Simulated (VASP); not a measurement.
Method: PBE GGA with D3 dispersion (Becke-Johnson damping), VASP's PBE PAW potentials (set 64) (plane waves; VASP 6.6.1).

The input files of a VASP run:

POSCAR:
```
ZrSe2
1
    3.7467589489     0.0000000000    -0.0000000000
   -1.8733794745     3.2447886551     0.0000000000
    0.0000000000     0.0000000000     6.0392632480
Zr Se
1 2
Direct
  0.0000000000   0.0000000000   0.0000000000
  0.3333330000   0.6666670000   0.2638071332
  0.6666670000   0.3333330000   0.7361928668
```

**KPOINTS**
```
Automatic mesh
0
G
9 9 5
0 0 0
```

**INCAR**
```
GGA = PE   # PBE
SYSTEM = ZrSe2
LCHARG = .FALSE.
IBRION = 2
ISMEAR = 1   # Methfessel-Paxton
ISIF = 3   # ions, shape and volume
SIGMA = 0.1   # width (eV)
NELM = 100   # most electronic steps
PREC = Accurate
NSW = 60
EDIFFG = -0.02   # ionic stop
LWAVE = .FALSE.
EDIFF = 1E-6   # SCF stop (eV)
ALGO = Normal   # blocked Davidson
ENCUT = 480   # plane-wave cut-off (eV)
LMAXMIX = 4   # l cut-off of mixed one-centre charges
LREAL = .FALSE.   # projection in real space or not
IVDW = 12   # D3, Becke-Johnson
LASPH = .TRUE.   # aspherical one-centre terms
```

POTCAR, in this order: Zr_sv Se (PBE.64 set). Program: vasp_std.

Output

### OSZICAR
```
       N       E                     dE             d eps       ncg     rms          rms(c)
DAV:   1     0.164161332231E+03    0.16416E+03   -0.11482E+04  1600   0.130E+03
DAV:   2    -0.122267313198E+02   -0.17639E+03   -0.17487E+03  2096   0.296E+02
DAV:   3    -0.208746560576E+02   -0.86479E+01   -0.86366E+01  2840   0.618E+01
DAV:   4    -0.210625661108E+02   -0.18791E+00   -0.18789E+00  2120   0.778E+00
DAV:   5    -0.210652644392E+02   -0.26983E-02   -0.26983E-02  2552   0.781E-01    0.138E+01
DAV:   6    -0.195945834539E+02    0.14707E+01   -0.74207E+00  1912   0.143E+01    0.570E+00
DAV:   7    -0.195325969060E+02    0.61987E-01   -0.51422E-01  2008   0.425E+00    0.268E+00
DAV:   8    -0.195318438406E+02    0.75307E-03   -0.99198E-02  2272   0.199E+00    0.554E-01
DAV:   9    -0.195330444793E+02   -0.12006E-02   -0.10488E-02  1992   0.814E-01    0.217E-01
DAV:  10    -0.195332979920E+02   -0.25351E-03   -0.76888E-04  2544   0.241E-01    0.807E-02
DAV:  11    -0.195332765836E+02    0.21408E-04   -0.25996E-05  1976   0.393E-02    0.251E-02
DAV:  12    -0.195332891264E+02   -0.12543E-04   -0.25920E-05  2032   0.387E-02    0.681E-03
DAV:  13    -0.195332896725E+02   -0.54602E-06   -0.10912E-06  1512   0.756E-03
   1 F= -.20742333E+02 E0= -.20742446E+02  d E =-.207423E+02
       N       E                     dE             d eps       ncg     rms          rms(c)
DAV:   1    -0.195311279812E+02    0.21611E-02   -0.46812E-02  1616   0.194E+00    0.296E-01
DAV:   2    -0.195302383750E+02    0.88961E-03   -0.27421E-03  1912   0.469E-01    0.107E-01
DAV:   3    -0.195299719912E+02    0.26638E-03   -0.95894E-04  2184   0.238E-01    0.505E-02
DAV:   4    -0.195299856571E+02   -0.13666E-04   -0.69861E-05  2208   0.563E-02    0.265E-02
DAV:   5    -0.195299961809E+02   -0.10524E-04   -0.28914E-05  2512   0.281E-02    0.115E-02
DAV:   6    -0.195300002557E+02   -0.40748E-05   -0.45083E-06  2336   0.138E-02    0.320E-03
DAV:   7    -0.195300006866E+02   -0.43090E-06   -0.33708E-07  1016   0.488E-03
   2 F= -.20742537E+02 E0= -.20742650E+02  d E =-.204244E-03
       N       E                     dE             d eps       ncg     rms          rms(c)
DAV:   1    -0.195295300018E+02    0.47025E-03   -0.93585E-04  1608   0.274E-01    0.419E-02
DAV:   2    -0.195295117140E+02    0.18288E-04   -0.54604E-05  1912   0.663E-02    0.153E-02
DAV:   3    -0.195295061998E+02    0.55142E-05   -0.19300E-05  2192   0.338E-02    0.712E-03
DAV:   4    -0.195295067691E+02   -0.56932E-06   -0.12605E-06  1328   0.800E-03
   3 F= -.20742539E+02 E0= -.20742652E+02  d E =-.206252E-03
       N       E                     dE             d eps       ncg     rms          rms(c)
DAV:   1    -0.195301316336E+02   -0.62543E-03   -0.13387E-02  1600   0.907E-01    0.931E-02
DAV:   2    -0.195300479661E+02    0.83668E-04   -0.85967E-04  2016   0.182E-01    0.391E-02
DAV:   3    -0.195300296720E+02    0.18294E-04   -0.64349E-05  2136   0.497E-02    0.211E-02
DAV:   4    -0.195300238271E+02    0.58449E-05   -0.16497E-05  2400   0.285E-02    0.611E-03
DAV:   5    -0.195300234586E+02    0.36857E-06   -0.96650E-07  1128   0.759E-03
   4 F= -.20742612E+02 E0= -.20742723E+02  d E =-.728385E-04
```

### OUTCAR
```
------------------------ aborting loop because EDIFF is reached ----------------------------------------
 Edisp (eV)   -1.21259
  FORCE on cell =-STRESS in cart. coord.  units (eV):
  Direction    XX          YY          ZZ          XY          YZ          ZX
  --------------------------------------------------------------------------------------
  Total      -0.00610    -0.00610    -0.04854     0.00000    -0.00000     0.00000
  in kB      -0.13345    -0.13345    -1.06232     0.00000    -0.00000     0.00000
  external pressure =       -0.44 kB  Pullay stress =        0.00 kB
  volume of cell :       73.21
      direct lattice vectors                 reciprocal lattice vectors
     3.738795691  0.000000000  0.000000000     0.267465805  0.154421444 -0.000000000
    -1.869397845  3.237892270 -0.000000000    -0.000000000  0.308842888  0.000000000
     0.000000000 -0.000000000  6.047831524    -0.000000000 -0.000000000  0.165348521
  FREE ENERGIE OF THE ION-ELECTRON SYSTEM (eV)
  ---------------------------------------------------
  free  energy   TOTEN  =       -20.7426118509 eV

  energy  without entropy=      -20.7429441241  energy(sigma->0) =      -20.74272261

 reached required accuracy - stopping structural energy minimisation
```
(Selected blocks of OUTCAR.)

CONTCAR:
```
ZrSe2
   1.00000000000000
     3.7387956908063598    0.0000000000001228    0.0000000000000000
    -1.8693978454529672    3.2378922698685977   -0.0000000000000000
     0.0000000000000000   -0.0000000000000000    6.0478315236213032
  Zr              Se
     1     2
Direct
     1.0000000000000000    0.0000000000000000    0.0000000000000000
     0.3333330000000032    0.6666669999999968    0.2643687895052639
     0.6666669999999968    0.3333330000000032    0.7356312104947359
```

The compound is ZrSe2 in the 1T layered structure. This run relaxes it. Symmetry was kept, so distortions that lower it aren't found. The start is the result of an earlier pass.
